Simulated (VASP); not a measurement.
Level of theory: PBE GGA, VASP's PBE PAW potentials (set 64) (plane waves; VASP 6.6.1).

VASP input:

### KPOINTS
```
Automatic mesh
0
Gamma
8 8 8
0 0 0
```

POSCAR:
```
YN
3.4682780
  0.0000000000   0.7071067226   0.7071067226
  0.7071067226   0.0000000000   0.7071067226
  0.7071067226   0.7071067226   0.0000000000
Y N
1 1
Direct
  0.0000000000   0.0000000000   0.0000000000
  0.5000000000   0.5000000000   0.5000000000
```

INCAR:
```
GGA = PE   # PBE
SIGMA = 0.05   # width (eV)
LASPH = .TRUE.   # aspherical one-centre terms
LREAL = .FALSE.
ENCUT = 600   # plane-wave cut-off (eV)
LMAXMIX = 4   # l cut-off of mixed one-centre charges
EDIFF = 1E-7   # SCF stop (eV)
NELM = 100
ISIF = 2   # forces and stress, cell fixed
SYSTEM = YN
PREC = Accurate
LCHARG = .FALSE.
ISMEAR = 0   # Gaussian
ALGO = Normal
LWAVE = .FALSE.
```

POTCAR, in this order: Y_sv N (PBE.64 set). Program: vasp_std.

Output of the run:

**OUTCAR**
```
 ion  position               nearest neighbor table
   1  0.000  0.000  0.000-   2 2.45   2 2.45   2 2.45   2 2.45   2 2.45   2 2.45
   2  0.500  0.500  0.500-   1 2.45   1 2.45   1 2.45   1 2.45   1 2.45   1 2.45
  LATTYP: Found a face centered cubic cell.
 ALAT       =     4.9048853794
 Subroutine PRICEL returns:
 Original cell was already a primitive cell.
 Subroutine GETGRP returns: Found 48 space group operations
The static configuration has the point symmetry O_h .
The dynamic configuration has the point symmetry O_h .
 Subroutine INISYM returns: Found 48 space group operations
 Subroutine IBZKPT returns following result:
 Found     29 irreducible k-points:

 Following reciprocal coordinates:
            Coordinates               Weight
  0.000000  0.000000  0.000000      1.000000
  0.125000  0.000000  0.000000      8.000000
  0.250000  0.000000  0.000000      8.000000
  0.375000  0.000000  0.000000      8.000000
  0.500000  0.000000  0.000000      4.000000
  0.125000  0.125000  0.000000      6.000000
  0.250000  0.125000  0.000000     24.000000
  0.375000  0.125000  0.000000     24.000000
  0.500000  0.125000  0.000000     24.000000
 -0.375000  0.125000  0.000000     24.000000
 -0.250000  0.125000  0.000000     24.000000
 -0.125000  0.125000  0.000000     12.000000
  0.250000  0.250000  0.000000      6.000000
  0.375000  0.250000  0.000000     24.000000
  0.500000  0.250000  0.000000     24.000000
 -0.375000  0.250000  0.000000     24.000000
 -0.250000  0.250000  0.000000     12.000000
  0.375000  0.375000  0.000000      6.000000
  0.500000  0.375000  0.000000     24.000000
 -0.375000  0.375000  0.000000     12.000000
  0.500000  0.500000  0.000000      3.000000
  0.375000  0.250000  0.125000     24.000000
  0.500000  0.250000  0.125000     48.000000
 -0.375000  0.250000  0.125000     24.000000
  0.500000  0.375000  0.125000     24.000000
 -0.375000  0.375000  0.125000     48.000000
 -0.250000  0.375000  0.125000     24.000000
 -0.375000  0.500000  0.125000     12.000000
 -0.250000  0.500000  0.250000      6.000000
   k-points           NKPTS =     29   k-points in BZ     NKDIM =     29   number of bands    NBANDS=     12
   number of dos      NEDOS =    301   number of ions     NIONS =      2
   total plane-waves  NPLWV =  21952
   dimension x,y,z NGX =    28 NGY =   28 NGZ =   28
   dimension x,y,z NGXF=    56 NGYF=   56 NGZF=   56
   ions per type =               1   1
   PREC   = accura    normal or accurate (medium, high low for compatibility)
   ISTART =      0    job   : 0-new  1-cont  2-samecut
   ICHARG =      2    charge: 1-file 2-atom 10-const
   ISPIN  =      1    spin polarized calculation?
   LNONCOLLINEAR =      F non collinear calculations
   LSORBIT =      F    spin-orbit coupling
   INIWAV =      1    electr: 0-lowe 1-rand  2-diag
   ENCUT  =  600.0 eV  44.10 Ry    6.64 a.u.   6.93  6.93  6.93*2*pi/ulx,y,z
   NELM   =    100;   NELMIN=  2; NELMDL= -5     # of ELM steps
   EDIFF  = 0.1E-06   stopping-criterion for ELM
   LREAL  =      F    real-space projection
   NLSPLINE    = F    spline interpolate recip. space projectors
   LMAXMIX     =    4 max onsite mixed and CHGCAR
   VOSKOWN=      0    Vosko Wilk Nusair interpolation
   EDIFFG = 0.1E-05   stopping-criterion for IOM
   NSW    =      0    number of steps for IOM
   NBLOCK =      1;   KBLOCK =      1    inner block; outer block
   IBRION =     -1    ionic relax: 0-MD 1-quasi-New 2-CG
   NFREE  =      0    steps in history (QN), initial steepest desc. (CG)
   ISIF   =      2    stress and relaxation
   ISYM   =      2    0-nonsym 1-usesym 2-fastsym
   TEIN   =    0.0    initial temperature
   TEBEG  =    0.0;   TEEND  =   0.0 temperature during run
   SMASS  =  -3.00    Nose mass-parameter (am)
...
```

File OSZICAR:
```
       N       E                     dE             d eps       ncg     rms          rms(c)
DAV:   1     0.597119163529E+02    0.59712E+02   -0.94847E+03   696   0.149E+03
DAV:   2    -0.184292707891E+02   -0.78141E+02   -0.71843E+02   888   0.270E+02
DAV:   3    -0.218369313726E+02   -0.34077E+01   -0.33821E+01   948   0.522E+01
DAV:   4    -0.219309672018E+02   -0.94036E-01   -0.93965E-01   892   0.777E+00
DAV:   5    -0.219324219832E+02   -0.14548E-02   -0.14547E-02   904   0.794E-01    0.307E+01
DAV:   6    -0.184083234291E+02    0.35241E+01   -0.18070E+01   844   0.317E+01    0.315E+01
DAV:   7    -0.182500288318E+02    0.15829E+00   -0.14114E+00   868   0.905E+00    0.239E+01
DAV:   8    -0.182431006427E+02    0.69282E-02   -0.30604E-01   836   0.536E+00    0.931E+00
DAV:   9    -0.182285050265E+02    0.14596E-01   -0.57934E-02   908   0.204E+00    0.673E-01
DAV:  10    -0.182286287956E+02   -0.12377E-03   -0.69908E-04   840   0.273E-01    0.618E-01
DAV:  11    -0.182288662896E+02   -0.23749E-03   -0.11783E-03   816   0.374E-01    0.108E-01
DAV:  12    -0.182288475408E+02    0.18749E-04   -0.11426E-04   824   0.104E-01    0.157E-01
DAV:  13    -0.182288468212E+02    0.71956E-06   -0.44600E-06   872   0.219E-02    0.506E-02
DAV:  14    -0.182288460456E+02    0.77556E-06   -0.13326E-06   868   0.973E-03    0.161E-02
DAV:  15    -0.182288456535E+02    0.39210E-06   -0.42771E-07   800   0.670E-03    0.577E-04
DAV:  16    -0.182288456224E+02    0.31169E-07   -0.85629E-09   392   0.948E-04
   1 F= -.18228846E+02 E0= -.18228843E+02  d E =-.560050E-05
```

**OUTCAR**
```
------------------------ aborting loop because EDIFF is reached ----------------------------------------
  FORCE on cell =-STRESS in cart. coord.  units (eV):
  Direction    XX          YY          ZZ          XY          YZ          ZX
  --------------------------------------------------------------------------------------
  Total       -0.0201445     -0.0201445     -0.0201445      0.0000000     -0.0000000      0.0000000
  in kB       -1.0940578     -1.0940578     -1.0940578      0.0000000     -0.0000000      0.0000000
  external PRESSURE =      -1.0940578 kB  Pullay stress =       0.0000000 kB
  volume of cell :       29.50
      direct lattice vectors                 reciprocal lattice vectors
     0.000000000  2.452442690  2.452442690    -0.203878363  0.203878363  0.203878363
     2.452442690  0.000000000  2.452442690     0.203878363 -0.203878363  0.203878363
     2.452442690  2.452442690  0.000000000     0.203878363  0.203878363 -0.203878363
 POSITION                                       TOTAL-FORCE (eV/Angst)
 -----------------------------------------------------------------------------------
      0.00000      0.00000      0.00000         0.000000      0.000000      0.000000
      2.45244      2.45244      2.45244         0.000000      0.000000      0.000000
 -----------------------------------------------------------------------------------
    total drift:                                0.000000      0.000000      0.000000
  FREE ENERGIE OF THE ION-ELECTRON SYSTEM (eV)
  ---------------------------------------------------
  free  energy   TOTEN  =       -18.2288456224 eV

  energy  without entropy=      -18.2288400219  energy(sigma->0) =      -18.22884282
```
(Selected blocks of OUTCAR.)

OUTCAR:
```
 val. band max:        4.0982071428   @ k =   0.0000   0.0000   0.0000

 cond. band min:       4.3001471973   @ k =   0.5000   0.5000   0.0000


 Fermi energy:         4.1991770037

 k-point     1 :       0.0000    0.0000    0.0000
  band No.  band energies     occupation
      1     -36.7798      2.00000
      2     -16.4309      2.00000
      3     -16.4309      2.00000
      4     -16.4309      2.00000
      5      -8.7915      2.00000
      6       4.0982      1.99571
      7       4.0982      1.99571
      8       4.0982      1.99571
      9       7.2202      0.00000
     10       7.2202      0.00000
     11       7.2202      0.00000
     12       8.1603      0.00000

 k-point     2 :       0.1250    0.0000    0.0000
  band No.  band energies     occupation
      1     -36.7633      2.00000
      2     -16.6112      2.00000
      3     -16.4430      2.00000
      4     -16.4430      2.00000
      5      -8.5329      2.00000
      6       3.1932      2.00000
      7       3.6055      2.00000
      8       3.6055      2.00000
      9       7.3283      0.00000
     10       7.5907      0.00000
     11       7.5907      0.00000
     12       9.0199      0.00000

 k-point     3 :       0.2500    0.0000    0.0000
  band No.  band energies     occupation
      1     -36.7231      2.00000
      2     -17.0113      2.00000
      3     -16.4720      2.00000
      4     -16.4720      2.00000
      5      -7.9265      2.00000
      6       1.6791      2.00000
      7       2.7457      2.00000
      8       2.7457      2.00000
      9       7.7373      0.00000
     10       8.5420      0.00000
     11       8.5420      0.00000
     12      10.5534      0.00000

 k-point     4 :       0.3750    0.0000    0.0000
  band No.  band energies     occupation
      1     -36.6825      2.00000
      2     -17.3730      2.00000
      3     -16.5006      2.00000
      4     -16.5006      2.00000
      5      -7.3232      2.00000
      6       0.4951      2.00000
...
```

The compound is YN in the rock salt structure. It was relaxed first.
